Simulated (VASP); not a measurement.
Level of theory: r2SCAN meta-GGA, VASP's PBE PAW potentials (set 64) (plane waves; VASP 6.6.1).

Input for VASP

INCAR:
```
ALGO = Normal
EDIFF = 1E-7
ENCUT = 400
ISIF = 2
ISMEAR = -5
LASPH = .TRUE.
LCHARG = .FALSE.
LMIXTAU = .TRUE.
LORBIT = 11
LREAL = .FALSE.
LWAVE = .FALSE.
METAGGA = R2SCAN
NEDOS = 601
NELM = 100
PREC = Accurate
SYSTEM = H
```

### KPOINTS_OPT
```
k-points along high-symmetry lines
10
Line-mode
Reciprocal
  0.000000   0.000000   0.000000 ! GAMMA
  0.500000   0.000000   0.500000 ! X

  0.500000   0.000000   0.500000 ! X
  0.625000   0.250000   0.625000 ! U

  0.375000   0.375000   0.750000 ! K
  0.000000   0.000000   0.000000 ! GAMMA

  0.000000   0.000000   0.000000 ! GAMMA
  0.500000   0.500000   0.500000 ! L

  0.500000   0.500000   0.500000 ! L
  0.500000   0.250000   0.750000 ! W

  0.500000   0.250000   0.750000 ! W
  0.500000   0.000000   0.500000 ! X
```

**POSCAR**
```
H
1
    0.0000000000     1.1290453290     1.1290453290
    1.1290453290     0.0000000000     1.1290453290
    1.1290453290     1.1290453290     0.0000000000
H
1
Direct
  0.0000000000   0.0000000000   0.0000000000
```

KPOINTS:
```
Automatic mesh
0
gamma
  31 31 31
0 0 0
```

POTCAR, in this order: H (PBE.64 set). Program: vasp_std.

The run wrote:

OSZICAR:
```
       N       E                     dE             d eps       ncg     rms          rms(c)
DAV:   1    -0.233937167374E+01   -0.23394E+01   -0.15909E+02  7860   0.782E+01
DAV:   2    -0.235816725400E+01   -0.18796E-01   -0.18701E-01  8156   0.355E+00
DAV:   3    -0.235817173362E+01   -0.44796E-05   -0.44760E-05  7684   0.382E-02
DAV:   4    -0.235817173354E+01    0.86111E-10   -0.38620E-10  8176   0.917E-05
DAV:   5    -0.235817173381E+01   -0.27019E-09   -0.10306E-14  6680   0.178E-07    0.426E-01
DAV:   6    -0.201496604619E+01    0.34321E+00   -0.41937E-02  6528   0.132E+00    0.250E-01
DAV:   7    -0.208909938946E+01   -0.74133E-01   -0.32519E-02  6528   0.100E+00    0.200E-01
DAV:   8    -0.209346513992E+01   -0.43658E-02   -0.64740E-03  6576   0.497E-01    0.975E-02
DAV:   9    -0.209118745213E+01    0.22777E-02   -0.24166E-03  6544   0.361E-01    0.329E-02
DAV:  10    -0.209125593768E+01   -0.68486E-04   -0.69995E-05  7580   0.697E-02    0.200E-02
DAV:  11    -0.209125867174E+01   -0.27341E-05   -0.60591E-06  6768   0.186E-02    0.184E-02
DAV:  12    -0.209126727386E+01   -0.86021E-05   -0.39798E-06  6660   0.171E-02    0.859E-03
DAV:  13    -0.209126960881E+01   -0.23350E-05   -0.75356E-07  7136   0.698E-03    0.400E-03
DAV:  14    -0.209126984721E+01   -0.23839E-06   -0.20328E-07  7164   0.311E-03    0.164E-03
DAV:  15    -0.209127006856E+01   -0.22135E-06   -0.57121E-08  6656   0.203E-03    0.536E-04
DAV:  16    -0.209127003489E+01    0.33675E-07   -0.54820E-09  3296   0.548E-04
   1 F= -.20912700E+01 E0= -.20912700E+01  d E =0.000000E+00
       N       E                     dE             ncg
```

OUTCAR:
```
------------------------ aborting loop because EDIFF is reached ----------------------------------------
  FORCE on cell =-STRESS in cart. coord.  units (eV):
  Direction    XX          YY          ZZ          XY          YZ          ZX
  --------------------------------------------------------------------------------------
  Total       -0.0033557     -0.0033557     -0.0033557      0.0000000      0.0000000      0.0000000
  in kB       -1.8677856     -1.8677856     -1.8677856      0.0000000      0.0000000      0.0000000
  external PRESSURE =      -1.8677856 kB  Pullay stress =       0.0000000 kB
  volume of cell :        2.88
      direct lattice vectors                 reciprocal lattice vectors
     0.000000000  1.129045329  1.129045329    -0.442852016  0.442852016  0.442852016
     1.129045329  0.000000000  1.129045329     0.442852016 -0.442852016  0.442852016
     1.129045329  1.129045329  0.000000000     0.442852016  0.442852016 -0.442852016
 POSITION                                       TOTAL-FORCE (eV/Angst)
 -----------------------------------------------------------------------------------
      0.00000      0.00000      0.00000         0.000000      0.000000      0.000000
 -----------------------------------------------------------------------------------
    total drift:                                0.000000      0.000000     -0.000000
  FREE ENERGIE OF THE ION-ELECTRON SYSTEM (eV)
  ---------------------------------------------------
  free  energy   TOTEN  =        -2.0912700349 eV

  energy  without entropy=       -2.0912700349  energy(sigma->0) =       -2.09127003

 total charge

# of ion       s       p       d       tot
------------------------------------------
    1        0.408   0.028   0.000   0.436
```
(Selected blocks of OUTCAR.)

For a metal the tetrahedron method with Blöchl corrections gives inexact stress and forces.

The structure comes from a measured H entry (Fm-3m) of the Crystallography Open Database, whose conditions weren't checked. The cell has a single H atom per lattice point, whereas solid hydrogen at ordinary pressure consists of H2 molecules. It was relaxed first, which changed the volume by -91 %, so the run describes a hypothetical monatomic fcc metal (without spin polarization), not real solid hydrogen.
